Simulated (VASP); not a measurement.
These are PBEsol GGA, VASP's PBE PAW potentials (set 64) (plane waves; VASP 6.6.1) values and carry that method's errors.

Input for VASP

File KPOINTS:
```
Automatic mesh
0
Gamma
14 14 14
0 0 0
```

**INCAR**
```
ALGO  =  Normal
EDIFF  =  1E-6
EDIFFG  =  -0.02
ENCUT  =  500
GGA  =  PS
IBRION  =  2
ISIF  =  3
ISMEAR  =  1
LASPH  =  .TRUE.
LCHARG  =  .FALSE.
LMAXMIX  =  4
LREAL  =  .FALSE.
LWAVE  =  .FALSE.
NELM  =  100
NSW  =  40
PREC  =  Accurate
PSTRESS  =  450
SIGMA  =  0.1
SYSTEM  =  Sr
```

File POSCAR:
```
Sr
1
   -0.0000000000     2.2679419305     2.2679419305
    2.2679419305     0.0000000000     2.2679419305
    2.2679419305     2.2679419305     0.0000000000
Sr
1
Direct
  0.0000000000   0.0000000000   0.0000000000
```

POTCAR, in this order: Sr_sv (PBE.64 set). Program: vasp_std.

Output of the run:

OUTCAR:
```
 ion  position               nearest neighbor table
   1  0.000  0.000  0.000-
  LATTYP: Found a face centered cubic cell.
 ALAT       =     4.5358838610
 Subroutine PRICEL returns:
 Original cell was already a primitive cell.
 Subroutine GETGRP returns: Found 48 space group operations
The static configuration has the point symmetry O_h .
The dynamic configuration has the point symmetry O_h .
 Subroutine INISYM returns: Found 48 space group operations
 Subroutine IBZKPT returns following result:
 Found    104 irreducible k-points:

 Following reciprocal coordinates:
            Coordinates               Weight
  0.000000  0.000000  0.000000      1.000000
  0.071429  0.000000  0.000000      8.000000
  0.142857  0.000000  0.000000      8.000000
  0.214286  0.000000  0.000000      8.000000
  0.285714  0.000000  0.000000      8.000000
  0.357143  0.000000  0.000000      8.000000
  0.428571  0.000000  0.000000      8.000000
  0.500000  0.000000  0.000000      4.000000
  0.071429  0.071429  0.000000      6.000000
  0.142857  0.071429  0.000000     24.000000
  0.214286  0.071429  0.000000     24.000000
  0.285714  0.071429  0.000000     24.000000
  0.357143  0.071429  0.000000     24.000000
  0.428571  0.071429  0.000000     24.000000
  0.500000  0.071429  0.000000     24.000000
 -0.428571  0.071429  0.000000     24.000000
 -0.357143  0.071429  0.000000     24.000000
 -0.285714  0.071429  0.000000     24.000000
 -0.214286  0.071429  0.000000     24.000000
 -0.142857  0.071429  0.000000     24.000000
 -0.071429  0.071429  0.000000     12.000000
  0.142857  0.142857  0.000000      6.000000
  0.214286  0.142857  0.000000     24.000000
  0.285714  0.142857  0.000000     24.000000
  0.357143  0.142857  0.000000     24.000000
...
```

### OSZICAR
```
       N       E                     dE             d eps       ncg     rms          rms(c)
DAV:   1     0.328089918119E+02    0.32809E+02   -0.56393E+03  1920   0.105E+03
DAV:   2     0.510693965158E+00   -0.32298E+02   -0.31611E+02  2432   0.173E+02
DAV:   3    -0.257047357257E+00   -0.76774E+00   -0.75647E+00  2345   0.215E+01
DAV:   4    -0.273789519553E+00   -0.16742E-01   -0.16706E-01  2467   0.260E+00
DAV:   5    -0.274353071477E+00   -0.56355E-03   -0.56354E-03  2304   0.333E-01    0.191E+01
DAV:   6    -0.208698659086E+00    0.65654E-01   -0.75726E-02  2517   0.185E+00    0.111E+01
DAV:   7    -0.190993515314E+00    0.17705E-01   -0.10297E-01  2564   0.196E+00    0.106E+00
DAV:   8    -0.191208995565E+00   -0.21548E-03   -0.64749E-03  2037   0.734E-01    0.337E-01
DAV:   9    -0.191154572327E+00    0.54423E-04   -0.19585E-04  2541   0.122E-01    0.866E-02
DAV:  10    -0.191152062495E+00    0.25098E-05   -0.15035E-05  2076   0.551E-02    0.216E-02
DAV:  11    -0.191151879007E+00    0.18349E-06   -0.12468E-06  1744   0.625E-03
   1 F= 0.63616603E+01 E0= 0.63620379E+01  d E =0.636166E+01
       N       E                     dE             d eps       ncg     rms          rms(c)
DAV:   1    -0.750502089286E+01   -0.73139E+01   -0.22618E+02  2165   0.129E+02    0.744E+01
DAV:   2     0.277512946264E+00    0.77825E+01   -0.10649E+01  2085   0.274E+01    0.123E+01
DAV:   3     0.180863482659E+01    0.15311E+01   -0.35793E+00  2580   0.140E+01    0.168E+01
DAV:   4     0.183542575950E+01    0.26791E-01   -0.10846E+00  2585   0.647E+00    0.703E+00
DAV:   5     0.173925359801E+01   -0.96172E-01   -0.12689E-01  2767   0.214E+00    0.159E+00
DAV:   6     0.171120263027E+01   -0.28051E-01   -0.21964E-02  2868   0.161E+00    0.788E-01
DAV:   7     0.171018422123E+01   -0.10184E-02   -0.94284E-03  2600   0.545E-01    0.314E-01
DAV:   8     0.171030342031E+01    0.11920E-03   -0.29509E-04  2367   0.161E-01    0.383E-02
DAV:   9     0.171029927684E+01   -0.41435E-05   -0.32920E-05  2964   0.469E-02    0.138E-02
DAV:  10     0.171029977314E+01    0.49630E-06   -0.35851E-07   985   0.714E-03
   2 F= 0.64022232E+01 E0= 0.64030314E+01  d E =0.405630E-01
       N       E                     dE             d eps       ncg     rms          rms(c)
DAV:   1    -0.203317814079E+01   -0.37435E+01   -0.56611E+01  2292   0.617E+01    0.279E+01
DAV:   2     0.190587467457E+00    0.22238E+01   -0.58123E+00  2493   0.205E+01    0.704E+00
DAV:   3     0.718319301650E+00    0.52773E+00   -0.20567E+00  2675   0.910E+00    0.729E+00
DAV:   4     0.613452020381E+00   -0.10487E+00   -0.11361E-01  2933   0.254E+00    0.420E+00
DAV:   5     0.555136383447E+00   -0.58316E-01   -0.23427E-01  2736   0.353E+00    0.121E+00
DAV:   6     0.555444160787E+00    0.30778E-03   -0.32653E-03  2848   0.515E-01    0.473E-01
DAV:   7     0.554816178873E+00   -0.62798E-03   -0.78836E-04  2685   0.318E-01    0.505E-02
DAV:   8     0.554816915737E+00    0.73686E-06   -0.67303E-06  2109   0.236E-02
   3 F= 0.61850232E+01 E0= 0.61849728E+01  d E =-.176637E+00
       N       E                     dE             d eps       ncg     rms          rms(c)
DAV:   1     0.601379869278E+00    0.46564E-01   -0.18479E-01  2667   0.351E+00    0.101E+00
DAV:   2     0.608705272840E+00    0.73254E-02   -0.12105E-02  2564   0.853E-01    0.281E-01
DAV:   3     0.609942500242E+00    0.12372E-02   -0.68118E-03  2524   0.551E-01    0.170E-01
DAV:   4     0.609686241608E+00   -0.25626E-03   -0.19461E-04  2857   0.100E-01    0.925E-02
DAV:   5     0.609519258278E+00   -0.16698E-03   -0.25844E-04  2756   0.111E-01    0.324E-02
DAV:   6     0.609503611311E+00   -0.15647E-04   -0.21718E-05  2895   0.507E-02    0.873E-03
DAV:   7     0.609503466822E+00   -0.14449E-06   -0.27784E-07   956   0.641E-03
   4 F= 0.61843482E+01 E0= 0.61842761E+01  d E =-.177312E+00
```

OUTCAR:
```
------------------------ aborting loop because EDIFF is reached ----------------------------------------
  FORCE on cell =-STRESS in cart. coord.  units (eV):
  Direction    XX          YY          ZZ          XY          YZ          ZX
  --------------------------------------------------------------------------------------
  Total        5.5807294      5.5807294      5.5807294      0.0000000      0.0000000      0.0000000
  in kB      450.4750105    450.4750105    450.4750105      0.0000000      0.0000000      0.0000000
  external PRESSURE =       0.4750105 kB  Pullay stress =     450.0000000 kB
  volume of cell :       19.85
      direct lattice vectors                 reciprocal lattice vectors
     0.000000000  2.148986150  2.148986150    -0.232667856  0.232667856  0.232667856
     2.148986150 -0.000000000  2.148986150     0.232667856 -0.232667856  0.232667856
     2.148986150  2.148986150  0.000000000     0.232667856  0.232667856 -0.232667856
 POSITION                                       TOTAL-FORCE (eV/Angst)
 -----------------------------------------------------------------------------------
      0.00000      0.00000      0.00000         0.000000      0.000000      0.000000
 -----------------------------------------------------------------------------------
    total drift:                               -0.000000      0.000000      0.000000
  FREE ENERGIE OF THE ION-ELECTRON SYSTEM (eV)
  ---------------------------------------------------
  free  energy   TOTEN  =         0.6095034668 eV

  energy  without entropy=        0.6092871403  energy(sigma->0) =        0.60943136
  enthalpy is  TOTEN    =         6.1843482084 eV   P V=        5.5748447415

 reached required accuracy - stopping structural energy minimisation
```
(Selected blocks of OUTCAR.)

File CONTCAR:
```
Sr
   1.00000000000000
     0.0000000000000000    2.1489861504467065    2.1489861504467065
     2.1489861504467065   -0.0000000000000000    2.1489861504467065
     2.1489861504467065    2.1489861504467065    0.0000000000000000
  Sr
     1
Direct
     0.0000000000000000    0.0000000000000000    0.0000000000000000
```

**OUTCAR**
```
 val. band max:        6.4591671855   @ k =  -0.3571   0.2143   0.0000

 cond. band min:       6.5230837763   @ k =  -0.2857   0.2143   0.0714


 Fermi energy:         6.5039327999

 k-point     1 :       0.0000    0.0000    0.0000
  band No.  band energies     occupation
      1     -29.4894      2.00000
      2      -9.4514      2.00000
      3      -9.4514      2.00000
      4      -9.4514      2.00000
      5       3.1769      2.00000
      6       9.8057      0.00000
      7       9.8057      0.00000
      8       9.8057      0.00000
      9      13.9638      0.00000

 k-point     2 :       0.0714    0.0000    0.0000
  band No.  band energies     occupation
      1     -29.4528      2.00000
      2      -9.6830      2.00000
      3      -9.4748      2.00000
      4      -9.4748      2.00000
      5       3.4583      2.00000
      6       9.5261      0.00000
      7       9.9283      0.00000
      8       9.9283      0.00000
      9      13.7468      0.00000

 k-point     3 :       0.1429    0.0000    0.0000
  band No.  band energies     occupation
      1     -29.3486      2.00000
      2     -10.2924      2.00000
      3      -9.5393      2.00000
      4      -9.5393      2.00000
      5       4.1625      2.00000
      6       8.9922      0.00000
      7      10.2035      0.00000
      8      10.2035      0.00000
      9      13.3574      0.00000

 k-point     4 :       0.2143    0.0000    0.0000
  band No.  band energies     occupation
      1     -29.1929      2.00000
      2     -11.0945      2.00000
      3      -9.6301      2.00000
      4      -9.6301      2.00000
      5       4.8841      2.00000
      6       8.7762      0.00000
      7      10.3190      0.00000
      8      10.3190      0.00000
      9      13.3707      0.00000

 k-point     5 :       0.2857    0.0000    0.0000
  band No.  band energies     occupation
      1     -29.0127      2.00000
      2     -11.9079      2.00000
      3      -9.7277      2.00000
...
```

Energy and stress use the plane-wave basis of the starting cell.

The crystal is elemental Sr in the fcc structure. This run relaxes it under an external pressure of 45 GPa, where fcc is hypothetical: it is strontium's stable phase only at low pressure. Symmetry was kept, so distortions that lower it aren't found.
